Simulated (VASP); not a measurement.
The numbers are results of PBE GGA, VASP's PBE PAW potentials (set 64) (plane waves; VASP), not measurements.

Input for VASP

File KPOINTS:
```
Automatic mesh
0
Gamma
6 6 1
0 0 0
```

### INCAR
```
SYSTEM = CeO2(111) slab
PREC = Normal
ENCUT = 450
EDIFF = 1E-5
NELM = 100
ALGO = Normal
LREAL = .FALSE.
LASPH = .TRUE.
ISMEAR = 0
SIGMA = 0.05
GGA = PE
LMAXMIX = 6
LWAVE = .TRUE.
LCHARG = .FALSE.
NELMIN = 4
LDIPOL = .TRUE.
IDIPOL = 3
DIPOL = 0.5 0.5 0.5
IBRION = 2
ISIF = 2
NSW = 50
EDIFFG = -0.03
```

POSCAR:
```
CeO2(111) slab
1.0
  3.8636002133   0.0000000000   0.0000000000
 -1.9318001067   3.3459757845   0.0000000000
  0.0000000000   0.0000000000  24.6134474500
O Ce
6 3
Cart
  1.9318020384   1.1153241462   8.3634525359
 -0.0000019318   2.2306516383  11.5180596418
  0.0000000000   0.0000000000   9.9407560889
  0.0000000000   0.0000000000  14.6726913611
  1.9318020384   1.1153241462  13.0953878082
 -0.0000019318   2.2306516383  16.2499949141
 -0.0000019318   2.2306516383   9.1521166191
  0.0000000000   0.0000000000  12.3067237250
  1.9318020384   1.1153241462  15.4613308309
```

POTCAR, in this order: O Ce (PBE.64 set). Program: vasp_std.

The run wrote:

### OSZICAR
```
...
DAV:  28    -0.776395453217E+02    0.33620E-02   -0.26989E-02   964   0.939E-01    0.468E-01
DAV:  29    -0.776390245701E+02    0.52075E-03   -0.30710E-03  1020   0.269E-01    0.332E-01
DAV:  30    -0.776396208366E+02   -0.59627E-03   -0.66257E-03   940   0.450E-01    0.331E-01
DAV:  31    -0.776388465312E+02    0.77431E-03   -0.45021E-03   900   0.451E-01    0.115E-01
DAV:  32    -0.776388353108E+02    0.11220E-04   -0.38156E-04   900   0.101E-01    0.741E-02
DAV:  33    -0.776390499767E+02   -0.21467E-03   -0.94357E-04   892   0.172E-01    0.141E-01
DAV:  34    -0.776389674683E+02    0.82508E-04   -0.49785E-04   868   0.139E-01    0.865E-02
DAV:  35    -0.776389988684E+02   -0.31400E-04   -0.18893E-05   532   0.304E-02    0.866E-02
DAV:  36    -0.776389934381E+02    0.54303E-05   -0.28811E-05   644   0.381E-02
   1 F= -.77638993E+02 E0= -.77638993E+02  d E =-.776390E+02
       N       E                     dE             d eps       ncg     rms          rms(c)
DAV:   1    -0.776402217703E+02   -0.12229E-02   -0.17401E+00   608   0.667E+00    0.214E-01
DAV:   2    -0.776442523129E+02   -0.40305E-02   -0.44733E-02   900   0.138E+00    0.407E-01
DAV:   3    -0.776442565937E+02   -0.42808E-05   -0.17870E-03   956   0.256E-01    0.324E-01
DAV:   4    -0.776444492399E+02   -0.19265E-03   -0.22872E-03  1028   0.270E-01    0.390E-01
DAV:   5    -0.776440333843E+02    0.41586E-03   -0.33504E-03   924   0.364E-01    0.165E-01
DAV:   6    -0.776439166628E+02    0.11672E-03   -0.19047E-03   940   0.251E-01    0.845E-02
DAV:   7    -0.776439119650E+02    0.46978E-05   -0.20462E-04   884   0.850E-02    0.542E-02
DAV:   8    -0.776439065371E+02    0.54279E-05   -0.21523E-05   572   0.419E-02
   2 F= -.77643907E+02 E0= -.77643907E+02  d E =-.491310E-02
       N       E                     dE             d eps       ncg     rms          rms(c)
DAV:   1    -0.776430514924E+02    0.86047E-03   -0.13143E+00   608   0.580E+00    0.174E-01
DAV:   2    -0.776461268057E+02   -0.30753E-02   -0.33466E-02   908   0.117E+00    0.339E-01
DAV:   3    -0.776462110925E+02   -0.84287E-04   -0.10629E-03   964   0.190E-01    0.312E-01
DAV:   4    -0.776463409459E+02   -0.12985E-03   -0.11267E-03  1036   0.185E-01    0.370E-01
DAV:   5    -0.776461390155E+02    0.20193E-03   -0.12484E-03   956   0.223E-01    0.255E-01
DAV:   6    -0.776461876460E+02   -0.48630E-04   -0.80787E-04   868   0.196E-01    0.260E-01
DAV:   7    -0.776461526082E+02    0.35038E-04   -0.80344E-04   972   0.163E-01    0.192E-01
DAV:   8    -0.776461170783E+02    0.35530E-04   -0.21795E-04   780   0.925E-02    0.166E-01
DAV:   9    -0.776460447778E+02    0.72301E-04   -0.63812E-05   836   0.494E-02    0.138E-01
DAV:  10    -0.776459642100E+02    0.80568E-04   -0.12024E-04   804   0.567E-02    0.109E-01
DAV:  11    -0.776459406937E+02    0.23516E-04   -0.37797E-05   652   0.391E-02    0.942E-02
DAV:  12    -0.776459273680E+02    0.13326E-04   -0.11760E-05   532   0.314E-02    0.768E-02
DAV:  13    -0.776459077936E+02    0.19574E-04   -0.35369E-05   652   0.335E-02    0.652E-02
DAV:  14    -0.776458971827E+02    0.10611E-04   -0.17871E-05   532   0.347E-02    0.468E-02
DAV:  15    -0.776458939375E+02    0.32452E-05   -0.13140E-05   548   0.311E-02
   3 F= -.77645894E+02 E0= -.77645894E+02  d E =-.690050E-02
       N       E                     dE             d eps       ncg     rms          rms(c)
DAV:   1    -0.776456197803E+02    0.27740E-03   -0.21088E-01   608   0.232E+00    0.865E-02
DAV:   2    -0.776461219542E+02   -0.50217E-03   -0.53692E-03   934   0.453E-01    0.115E-01
DAV:   3    -0.776461315619E+02   -0.96077E-05   -0.15913E-04   916   0.776E-02    0.103E-01
DAV:   4    -0.776461852447E+02   -0.53683E-04   -0.74932E-04   884   0.149E-01    0.149E-01
DAV:   5    -0.776461531558E+02    0.32089E-04   -0.37216E-04   940   0.119E-01    0.806E-02
DAV:   6    -0.776461206575E+02    0.32498E-04   -0.12034E-04   788   0.744E-02    0.662E-02
DAV:   7    -0.776461045424E+02    0.16115E-04   -0.16701E-04   780   0.680E-02    0.422E-02
DAV:   8    -0.776460960473E+02    0.84951E-05   -0.53130E-05   724   0.486E-02
   4 F= -.77646096E+02 E0= -.77646096E+02  d E =-.710261E-02
       N       E                     dE             d eps       ncg     rms          rms(c)
DAV:   1    -0.776453194410E+02    0.78510E-03   -0.40859E-01   602   0.337E+00    0.135E-01
DAV:   2    -0.776470983578E+02   -0.17789E-02   -0.19686E-02  1025   0.105E+00    0.154E-01
DAV:   3    -0.776471428685E+02   -0.44511E-04   -0.14896E-03  1148   0.227E-01    0.127E-01
DAV:   4    -0.776471785213E+02   -0.35653E-04   -0.14373E-03  1060   0.200E-01    0.134E-01
DAV:   5    -0.776471186639E+02    0.59857E-04   -0.48861E-04  1028   0.145E-01    0.595E-02
DAV:   6    -0.776471183557E+02    0.30825E-06   -0.14972E-04   820   0.715E-02    0.474E-02
DAV:   7    -0.776471258474E+02   -0.74917E-05   -0.26561E-04   780   0.922E-02    0.408E-02
DAV:   8    -0.776471164842E+02    0.93632E-05   -0.64907E-05   692   0.560E-02
   5 F= -.77647116E+02 E0= -.77647116E+02  d E =-.102044E-02
       N       E                     dE             d eps       ncg     rms          rms(c)
DAV:   1    -0.776393067595E+02    0.78191E-02   -0.19245E+00   602   0.731E+00    0.310E-01
DAV:   2    -0.776479640836E+02   -0.86573E-02   -0.97162E-02  1028   0.231E+00    0.333E-01
DAV:   3    -0.776482036765E+02   -0.23959E-03   -0.79918E-03  1132   0.543E-01    0.254E-01
DAV:   4    -0.776485117441E+02   -0.30807E-03   -0.79592E-03  1060   0.489E-01    0.324E-01
DAV:   5    -0.776481125257E+02    0.39922E-03   -0.29587E-03  1036   0.350E-01    0.122E-01
DAV:   6    -0.776480949589E+02    0.17567E-04   -0.70658E-04   948   0.145E-01    0.792E-02
DAV:   7    -0.776481247187E+02   -0.29760E-04   -0.80356E-04   932   0.162E-01    0.707E-02
DAV:   8    -0.776480977238E+02    0.26995E-04   -0.19307E-04   756   0.886E-02    0.212E-02
DAV:   9    -0.776481001964E+02   -0.24726E-05   -0.11878E-05   532   0.302E-02
   6 F= -.77648100E+02 E0= -.77648100E+02  d E =-.200415E-02
       N       E                     dE             d eps       ncg     rms          rms(c)
DAV:   1    -0.776482687088E+02   -0.17098E-03   -0.14477E-01   608   0.199E+00    0.538E-02
DAV:   2    -0.776486924407E+02   -0.42373E-03   -0.45236E-03   948   0.500E-01    0.123E-01
DAV:   3    -0.776486962486E+02   -0.38078E-05   -0.22956E-04  1148   0.881E-02    0.105E-01
DAV:   4    -0.776486795771E+02    0.16672E-04   -0.58163E-05   820   0.562E-02    0.101E-01
DAV:   5    -0.776486543422E+02    0.25235E-04   -0.26970E-04   820   0.853E-02    0.732E-02
DAV:   6    -0.776486473908E+02    0.69513E-05   -0.12034E-04   731   0.658E-02    0.434E-02
DAV:   7    -0.776486516426E+02   -0.42517E-05   -0.31345E-05   660   0.428E-02
   7 F= -.77648652E+02 E0= -.77648652E+02  d E =-.551446E-03
       N       E                     dE             d eps       ncg     rms          rms(c)
DAV:   1    -0.776464307341E+02    0.22167E-02   -0.12952E+00   602   0.596E+00    0.190E-01
DAV:   2    -0.776499616069E+02   -0.35309E-02   -0.37511E-02   924   0.147E+00    0.346E-01
DAV:   3    -0.776501149558E+02   -0.15335E-03   -0.19214E-03  1169   0.244E-01    0.327E-01
DAV:   4    -0.776499745519E+02    0.14040E-03   -0.43666E-04   972   0.132E-01    0.300E-01
DAV:   5    -0.776498934640E+02    0.81088E-04   -0.29633E-03   868   0.289E-01    0.312E-01
DAV:   6    -0.776496649018E+02    0.22856E-03   -0.18930E-03   916   0.262E-01    0.234E-01
DAV:   7    -0.776497944625E+02   -0.12956E-03   -0.14100E-03   908   0.204E-01    0.219E-01
DAV:   8    -0.776497763108E+02    0.18152E-04   -0.24535E-04   932   0.104E-01    0.199E-01
DAV:   9    -0.776497396353E+02    0.36676E-04   -0.13685E-04   812   0.787E-02    0.163E-01
DAV:  10    -0.776497067186E+02    0.32917E-04   -0.14153E-04   892   0.651E-02    0.120E-01
DAV:  11    -0.776496986383E+02    0.80804E-05   -0.46513E-05   660   0.434E-02
   8 F= -.77649699E+02 E0= -.77649699E+02  d E =-.159844E-02
```

File OUTCAR:
```
------------------------ aborting loop because EDIFF is reached ----------------------------------------
  FORCE on cell =-STRESS in cart. coord.  units (eV):
  Direction    XX          YY          ZZ          XY          YZ          ZX
  --------------------------------------------------------------------------------------
  Total       -6.5710013     -6.5710007     -1.2746086      0.0000000      0.0000000     -0.0000000
  in kB      -33.0867960    -33.0867930     -6.4180042      0.0000000      0.0000000     -0.0000000
  external PRESSURE =     -24.1971978 kB  Pullay stress =       0.0000000 kB
  volume of cell :      318.19
      direct lattice vectors                 reciprocal lattice vectors
     3.863600213  0.000000000  0.000000000     0.258825951  0.149433239  0.000000000
    -1.931800107  3.345975785  0.000000000     0.000000000  0.298866479  0.000000000
     0.000000000  0.000000000 24.613447450     0.000000000  0.000000000  0.040628197
 POSITION                                       TOTAL-FORCE (eV/Angst)
 -----------------------------------------------------------------------------------
      1.93180      1.11532      8.39995        -0.000000      0.000000      0.024454
     -0.00000      2.23065     11.50149        -0.000000      0.000000      0.026788
      3.86360      0.00000      9.96510         0.000000     -0.000000     -0.004445
      1.93180      3.34598     14.64834         0.000000      0.000000      0.004445
      1.93180      1.11532     13.11196         0.000000     -0.000000     -0.026788
     -0.00000      2.23065     16.21350         0.000000     -0.000000     -0.024454
     -0.00000      2.23065      9.17074         0.000000     -0.000000     -0.014496
      3.86360      0.00000     12.30672         0.000000      0.000000     -0.000000
      1.93180      1.11532     15.44270        -0.000000      0.000000      0.014496
 -----------------------------------------------------------------------------------
    total drift:                                0.000000     -0.000000      0.000000
  FREE ENERGIE OF THE ION-ELECTRON SYSTEM (eV)
  ---------------------------------------------------
  free  energy   TOTEN  =       -77.6496986383 eV

  energy  without entropy=      -77.6496986383  energy(sigma->0) =      -77.64969864

 reached required accuracy - stopping structural energy minimisation
```
(Selected blocks of OUTCAR.)

CONTCAR:
```
CeO2(111) slab
   1.00000000000000
     3.8636002132999998    0.0000000000000000    0.0000000000000000
    -1.9318001066999999    3.3459757845000002    0.0000000000000000
     0.0000000000000000    0.0000000000000000   24.6134474499999989
  O               Ce
     6     3
Direct
     0.6666669999999968    0.3333330000000032    0.3412747895337010
     0.3333330000000032    0.6666669999999968    0.4672848994854120
     1.0000000000000000    0.0000000000000000    0.4048642080780248
     1.0000000000000000    1.0000000000000000    0.5951357919219752
     0.6666669999999968    0.3333330000000032    0.5327151005145880
     0.3333330000000032    0.6666669999999968    0.6587252104662992
     0.3333330000000032    0.6666669999999968    0.3725907462255476
     1.0000000000000000    0.0000000000000000    0.5000000000000000
     0.6666669999999968    0.3333330000000032    0.6274092537744523
```

File OUTCAR:
```
 val. band max:       -1.9364478109   @ k =   0.3333   0.0000   0.0000

 cond. band min:      -0.1145996947   @ k =   0.0000   0.0000   0.0000


 Fermi energy:        -1.6429051710

 k-point     1 :       0.0000    0.0000    0.0000
  band No.  band energies     occupation
      1     -34.4636      2.00000
      2     -34.4056      2.00000
      3     -34.3231      2.00000
      4     -20.0854      2.00000
      5     -19.2579      2.00000
      6     -17.9613      2.00000
      7     -17.9474      2.00000
      8     -17.5095      2.00000
      9     -17.3998      2.00000
     10     -16.8319      2.00000
     11     -16.8319      2.00000
     12     -16.7347      2.00000
     13     -16.7347      2.00000
     14     -16.6645      2.00000
     15     -16.6645      2.00000
     16     -16.1824      2.00000
     17     -15.3170      2.00000
     18     -14.5175      2.00000
     19      -5.4955      2.00000
     20      -5.4953      2.00000
     21      -5.2503      2.00000
     22      -4.9964      2.00000
     23      -4.9961      2.00000
     24      -4.7615      2.00000
     25      -4.7612      2.00000
     26      -4.0735      2.00000
     27      -3.0951      2.00000
     28      -2.7778      2.00000
     29      -2.7737      2.00000
     30      -2.7734      2.00000
     31      -2.7734      2.00000
     32      -2.6771      2.00000
     33      -2.3584      2.00000
     34      -2.3581      2.00000
     35      -2.3219      2.00000
     36      -2.3216      2.00000
     37      -0.1146      0.00000
     38       0.0272      0.00000
     39       0.0272      0.00000
     40       0.0578      0.00000
     41       0.0578      0.00000
     42       0.0671      0.00000
     43       0.1504      0.00000

 k-point     2 :       0.1667    0.0000    0.0000
  band No.  band energies     occupation
      1     -34.4262      2.00000
      2     -34.3757      2.00000
      3     -34.3009      2.00000
      4     -20.0216      2.00000
      5     -19.4658      2.00000
...
```

At this cut-off the stress carries a Pulay error, which pulls relaxed volumes low.

The cell is a thin slab with vacuum, built from CeO2 (fluorite): (111) face. The run is not spin-polarised, so no magnetic state was tried.
